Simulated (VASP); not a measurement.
Consider the following.

```
CdSe
1.0
    0.00000     2.94311     2.99141
    3.04122     0.00000     2.99141
    3.04122     2.94311     0.00000
Cd Se
1 1
Cartesian
  0.00000   0.00000   0.00000
  1.62073   1.47155   1.49571
```

Method: PBE GGA, VASP's PBE PAW potentials (set 64) (plane waves; VASP). Run with 400 eV cut-off, 7×7×7 Γ-centred mesh, Gaussian smearing of 0.050 eV, potentials Cd Se.

Predict the energy per atom (σ→0), pressure, band gap (on the k-mesh) with the smallest direct gap where there is one.

```
Item                                          Value
-----------------------------------  --------------
band gap (on the k-mesh)                    0.66 eV
smallest direct gap (on the k-mesh)         0.66 eV
energy per atom (σ→0)                -2.676 eV/atom
pressure                                   6.25 GPa
```

The compound is CdSe in the zinc blende structure, whereas wurtzite is the usual form. The cell was not relaxed at this level, atoms are displaced from their ideal sites.
